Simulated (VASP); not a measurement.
# ScPb (P1) in VASP: single point with r2SCAN

Aim: the single point of ScPb with r2SCAN.

Program: VASP 6.6.1. These are calculated values, not measurements. Logs are shortened: lines on timing, memory, paths and dates and some standing lists are left out, and cuts for length are marked.

**1. Starting point**

The typed cell holds 2 atoms: a = 3.529 Å, b = 3.832 Å, c = 3.628 Å, α = 88.66°, β = 89.36°, γ = 89.57°.

The cell was built by a generator and needn't be a form met in nature.

**2. Single point, r2SCAN**

POSCAR

```
ScPb
1.0
    3.5287991500      0.0138004300      0.0197455600
    0.0138004300      3.8317694700      0.0434751900
    0.0197455600      0.0434751900      3.6280032500
Pb Sc
1 1
Direct
    0.0725350000      0.8983830000      0.0418890000
    0.5024890000      0.4326470000      0.5112830000
```

INCAR.step1

```
  ALGO = Normal
  EDIFF = 1E-4
  ENCUT = 520
  GGA = PE
  ISMEAR = 1
  LASPH = True
  LCHARG = False
  LREAL = False
  LWAVE = True
  NBANDS = 20
  NELM = 100
  PREC = Accurate
  SIGMA = 0.023
```

INCAR.step2

```
  ALGO = Normal
  EDIFF = 1E-6
  ENCUT = 520
  ISIF = 2
  ISMEAR = 1
  ISTART = 1
  LASPH = True
  LCHARG = False
  LMIXTAU = True
  LREAL = False
  LWAVE = False
  METAGGA = R2SCAN
  NBANDS = 20
  NELM = 100
  PREC = Accurate
  SIGMA = 0.023
```

KPOINTS

```
Automatic mesh
0
Gamma
  5 5 5
  0.5 0 0.5
```

Potentials or basis: VASP PAW PBE potentials, release 64 (Pb_d, Sc_sv).

Started as:

```bash
> cat potpaw_PBE.64/Pb_d/POTCAR potpaw_PBE.64/Sc_sv/POTCAR > POTCAR
> cp INCAR.step1 INCAR
> mpirun -np 1 vasp_std > vasp.out
> cp INCAR.step2 INCAR
> mpirun -np 1 vasp_std > vasp.out
```

OUTCAR:

```text
EDIFF = 1E-6
   ENCUT = 520
   ISIF = 2
   ISMEAR = 1
   ISTART = 1
   LASPH = True
   LREAL = False
   METAGGA = R2SCAN
   NELM = 100
   PREC = Accurate

 ion  position               nearest neighbor table
   1  0.073  0.898  0.042-   2 2.87   2 3.04   2 3.11   2 3.16   2 3.16   2 3.34   2 3.35   2 3.43

   2  0.502  0.433  0.511-   1 2.87   1 3.04   1 3.11   1 3.16   1 3.16   1 3.34   1 3.35   1 3.43

  LATTYP: Found a triclinic cell.
 ALAT       =     3.6283174560
 B/A-ratio  =     1.0561481990
 C/A-ratio  =     0.9725944383
 COS(alpha) =     0.0075751559
 COS(beta)  =     0.0110837344
 COS(gamma) =     0.0233451364

  Lattice vectors:

 A1 = (  -0.0197455600,  -0.0434751900,  -3.6280032500)
 A2 = (  -0.0138004300,  -3.8317694700,  -0.0434751900)
 A3 = (  -3.5287991500,  -0.0138004300,  -0.0197455600)

Analysis of symmetry for initial positions (statically):
=====================================================================
 Subroutine PRICEL returns:
 Original cell was already a primitive cell.

 Routine SETGRP: Setting up the symmetry group for a
 triclinic supercell.

 Subroutine GETGRP returns: Found  1 space group operations
 (whereof  1 operations were pure point group operations)
 out of a pool of  2 trial point group operations.

The static configuration has the point symmetry C_1 .

Analysis of symmetry for dynamics (positions and initial velocities):
=====================================================================
 Subroutine PRICEL returns:
 Original cell was already a primitive cell.

 Routine SETGRP: Setting up the symmetry group for a
 triclinic supercell.

 Subroutine GETGRP returns: Found  1 space group operations
 (whereof  1 operations were pure point group operations)
 out of a pool of  2 trial point group operations.

The dynamic configuration has the point symmetry C_1 .

 Subroutine INISYM returns: Found  1 space group operations
 (whereof  1 operations are pure point group operations),
 and found     1 'primitive' translations

----------------------------------------------------------------------------------------

                                     Primitive cell

  volume of cell :      49.0474

  direct lattice vectors                    reciprocal lattice vectors
     3.528799150  0.013800430  0.019745560     0.283395008 -0.001003307 -0.001530366
     0.013800430  3.831769470  0.043475190    -0.001003307  0.261015074 -0.003122343
     0.019745560  0.043475190  3.628003250    -0.001530366 -0.003122343  0.275679456

  length of vectors
     3.528881378  3.832040946  3.628317456     0.283400916  0.261035676  0.275701385

  position of ions in fractional coordinates (direct lattice)
     0.072535000  0.898383000  0.041889000
     0.502489000  0.432647000  0.511283000

  ion indices of the primitive-cell ions
   primitive index   ion index
                 1           1
                 2           2

----------------------------------------------------------------------------------------

 KPOINTS: Automatic mesh

Automatic generation of k-mesh.
 Grid dimensions read from file:
 generate k-points for:    5    5    5

 Generating k-lattice:

  Cartesian coordinates                     Fractional coordinates (reciprocal lattice)
     0.056679002 -0.000200661 -0.000306073     0.200000000  0.000000000 -0.000000000
    -0.000200661  0.052203015 -0.000624469     0.000000000  0.200000000  0.000000000
    -0.000306073 -0.000624469  0.055135891    -0.000000000 -0.000000000  0.200000000

  Length of vectors
     0.056680183  0.052207135  0.055140277

  Shift w.r.t. Gamma in fractional coordinates (k-lattice)
     0.500000000  0.000000000  0.500000000

 Subroutine IBZKPT returns following result:
 ===========================================

 Found     63 irreducible k-points:

 Following reciprocal coordinates:
            Coordinates               Weight
  0.100000  0.000000  0.100000      2.000000
  0.300000  0.000000  0.100000      2.000000
  0.500000 -0.000000  0.100000      2.000000
 -0.300000 -0.000000  0.100000      2.000000
 -0.100000 -0.000000  0.100000      2.000000
  0.100000  0.200000  0.100000      2.000000
[... 16 lines left out ...]
  0.500000 -0.200000  0.100000      2.000000
 -0.300000 -0.200000  0.100000      2.000000
 [... further k-points ...]
   k-points           NKPTS =     63   k-points in BZ     NKDIM =     63   number of bands    NBANDS=     20
   number of dos      NEDOS =    301   number of ions     NIONS =      2
   total plane-waves  NPLWV =  23520
   dimension x,y,z NGX =    28 NGY =   30 NGZ =   28
   dimension x,y,z NGXF=    56 NGYF=   60 NGZF=   56
   ions per type =               1   1
   NGX,Y,Z   is equivalent  to a cutoff of  13.19, 13.01, 12.83 a.u.
   NGXF,Y,Z  is equivalent  to a cutoff of  26.38, 26.03, 25.66 a.u.
 SYSTEM =  unknown system
   PREC   = accura    normal or accurate (medium, high low for compatibility)
   ISTART =      1    job   : 0-new  1-cont  2-samecut
   ICHARG =      0    charge: 1-file 2-atom 10-const
   ISPIN  =      1    spin polarized calculation?
   LNONCOLLINEAR =      F non collinear calculations
   LSORBIT =      F    spin-orbit coupling
   LASPH  =      T    aspherical Exc in radial PAW
   ENCUT  =  520.0 eV  38.22 Ry    6.18 a.u.   6.56  7.13  6.75*2*pi/ulx,y,z
   NELM   =    100;   NELMIN=  2; NELMDL=  0     # of ELM steps
   EDIFF  = 0.1E-05   stopping-criterion for ELM
   LREAL  =      F    real-space projection
   EDIFFG = 0.1E-04   stopping-criterion for IOM
   NSW    =      0    number of steps for IOM
   IBRION =     -1    ionic relax: 0-MD 1-quasi-New 2-CG
   NFREE  =      0    steps in history (QN), initial steepest desc. (CG)
   ISIF   =      2    stress and relaxation
   ISYM   =      2    0-nonsym 1-usesym 2-fastsym
   POTIM  = 0.5000    time-step for ionic-motion
   TEBEG  =    0.0;   TEEND  =   0.0 temperature during run
   PSTRESS=    0.0 pullay stress
   NELECT =      25.0000    total number of electrons
   NUPDOWN=      -1.0000    fix difference up-down
   EMIN   =  10.00;   EMAX   =-10.00  energy-range for DOS
   EFERMI =   0.00;   METHOD = LEGACY
   ISMEAR =     1;   SIGMA  =   0.02  broadening in eV -4-tet -1-fermi 0-gaus
   EFERMI_NEDOS =   21; number of points for ismear=-14 and -15
   IALGO  =     38    algorithm
   IMIX   =      4    mixing-type and parameters
     AMIX     =   0.40;   BMIX     =  1.00
     AMIX_MAG =   1.60;   BMIX_MAG =  1.00
  volume/ion in A,a.u.               =      24.52       165.49
  Fermi-wavevector in a.u.,A,eV,Ry     =   1.307724  2.471241 23.267911  1.710143
  Thomas-Fermi vector in A             =   2.438440
   LORBIT       =      0    0 simple, 1 ext, 2 COOP (PROOUT), +10 PAW based schemes
   METAGGA = R2SCAN    functional components
   LHFCALC =     F    Hartree Fock is set to
   AEXX    =    0.0000 exact exchange contribution
   IVDW    =     0    specifies the selected vdW correction
   LEPSILON=     F    determine dielectric tensor
   LRPA    =     F    only Hartree local field effects (RPA)
 non-spin polarized calculation
 Methfessel and Paxton  Order N= 1 SIGMA  =   0.02
  energy-cutoff  :      520.00
  volume of cell :       49.05
 maximum number of plane-waves:      1337
 NGX is ok and might be reduce to    28
   NGX = 13   NGY = 15   NGZ = 13

 number of electron      25.0000007 magnetization

 Free energy of the ion-electron system (eV)
  ---------------------------------------------------
  ext. energy  EPLUGINS =         0.00000000
  ---------------------------------------------------
  free energy    TOTEN  =       -68.21772443 eV

  energy without entropy =      -68.21765141  energy(sigma->0) =      -68.21770009

 E-fermi :   7.0687     XC(G=0): -11.3819

 val. band max:        7.0509799601   @ k =  -0.3000  -0.2000   0.1000
 cond. band min:       7.0748235419   @ k =   0.3000  -0.2000   0.1000
 fundamental gap:      0.0238435818
 Fermi energy:         7.0686698378

 k-point     1 :       0.1000    0.0000    0.1000
  band No.  band energies     occupation
      1     -45.3256      2.00000
      2     -23.0061      2.00000
      3     -22.9656      2.00000
      4     -22.9502      2.00000
      5     -10.5124      2.00000
      6     -10.4333      2.00000
[... 12 lines left out ...]
     19      12.9748      0.00000
     20      16.1255      0.00000

 k-point     2 :       0.3000    0.0000    0.1000
  band No.  band energies     occupation
      1     -45.3211      2.00000
      2     -23.0294      2.00000
      3     -22.9961      2.00000
      4     -22.9476      2.00000
      5     -10.4396      2.00000
      6     -10.3842      2.00000
[... 12 lines left out ...]
     19      13.6548      0.00000
     20      15.6736      0.00000

 k-point     3 :       0.5000   -0.0000    0.1000
  band No.  band energies     occupation
      1     -45.3183      2.00000
      2     -23.0653      2.00000
      3     -22.9945      2.00000
      4     -22.9448      2.00000
      5     -10.4306      2.00000
      6     -10.4115      2.00000
[... 12 lines left out ...]
     19      13.8155      0.00000
     20      14.5739      0.00000

 k-point     4 :      -0.3000   -0.0000    0.1000
  band No.  band energies     occupation
      1     -45.3211      2.00000
      2     -23.0289      2.00000
      3     -22.9963      2.00000
      4     -22.9481      2.00000
      5     -10.4402      2.00000
      6     -10.3846      2.00000
[... 12 lines left out ...]
     19      13.6831      0.00000
     20      16.1265      0.00000

 k-point     5 :      -0.1000   -0.0000    0.1000
  band No.  band energies     occupation
      1     -45.3256      2.00000
      2     -23.0059      2.00000
      3     -22.9647      2.00000
      4     -22.9513      2.00000
      5     -10.5127      2.00000
      6     -10.4334      2.00000
[... 12 lines left out ...]
     19      13.0058      0.00000
     20      16.1992      0.00000
[... 353 lines left out ...]
      6     -10.3866      2.00000
[... 12 lines left out ...]
     19      15.0660      0.00000
     20      16.3109      0.00000

 k-point    22 :       0.3000   -0.2000    0.1000
  band No.  band energies     occupation
      1     -45.3202      2.00000
      2     -23.0308      2.00000
      3     -23.0084      2.00000
      4     -22.9466      2.00000
      5     -10.4236      2.00000
      6     -10.3919      2.00000
[... 12 lines left out ...]
     19      14.3422      0.00000
     20      15.9420      0.00000

 k-point    23 :       0.5000   -0.2000    0.1000
  band No.  band energies     occupation
      1     -45.3174      2.00000
      2     -23.0623      2.00000
      3     -23.0093      2.00000
      4     -22.9434      2.00000
      5     -10.4274      2.00000
      6     -10.4129      2.00000
[... 12 lines left out ...]
     19      12.5952      0.00000
     20      15.2040      0.00000

 k-point    24 :      -0.3000   -0.2000    0.1000
  band No.  band energies     occupation
      1     -45.3202      2.00000
      2     -23.0279      2.00000
      3     -23.0108      2.00000
      4     -22.9468      2.00000
      5     -10.4245      2.00000
      6     -10.3944      2.00000
[... 12 lines left out ...]
     19      14.3282      0.00000
     20      16.1562      0.00000

 [... further k-points ...]
[... 5 lines left out ...]
  --------------------------------------------------------------------------------------
  -------------------------------------------------------------------------------------
  Total       -0.2677378      1.8896381      0.3899293     -0.2664597      0.0224695      0.3574639
  in kB       -8.7459003     61.7267506     12.7373955     -8.7041476      0.7339867     11.6768844
  external PRESSURE =      21.9060819 kB  Pullay stress =       0.0000000 kB

 VOLUME and BASIS-vectors are now :
 -----------------------------------------------------------------------------
  energy-cutoff  :      520.00
  volume of cell :       49.05
      direct lattice vectors                 reciprocal lattice vectors
     3.528799150  0.013800430  0.019745560     0.283395008 -0.001003307 -0.001530366
     0.013800430  3.831769470  0.043475190    -0.001003307  0.261015074 -0.003122343
     0.019745560  0.043475190  3.628003250    -0.001530366 -0.003122343  0.275679456

 POSITION                                       TOTAL-FORCE (eV/Angst)
 -----------------------------------------------------------------------------------
      0.26919      3.44522      0.19246        -0.575687      0.610797     -0.298744
      1.78925      1.68697      1.88367         0.575687     -0.610797      0.298744
 -----------------------------------------------------------------------------------
    total drift:                               -0.001247      0.000197     -0.001053

  FREE ENERGIE OF THE ION-ELECTRON SYSTEM (eV)
  ---------------------------------------------------
  free  energy   TOTEN  =       -68.2177244270 eV

  energy  without entropy=      -68.2176514103  energy(sigma->0) =      -68.21770009
```

It took 74 s on 1 thread of Intel Xeon 6975P-C (Granite Rapids), shared host; peak memory 0.21 GiB.

Results:

- Free energy: -68.2177 eV
- Pressure: 2.2 GPa
- Largest force: 0.891 eV/Å
- Band gap on the k mesh: none (metal or under the smearing width)

Forces on the atoms (eV/Å):
```
Pb  -0.576  0.611 -0.299
Sc   0.576 -0.611  0.299
```

Stress tensor (GPa, compression positive):
```
-0.87 -0.87  1.17
-0.87  6.17  0.07
 1.17  0.07  1.27
```

Caveat: the PAW data sets were made with another functional, which shifts forces and pressure a little. Spin-orbit coupling is left out, which matters for the levels of Pb.
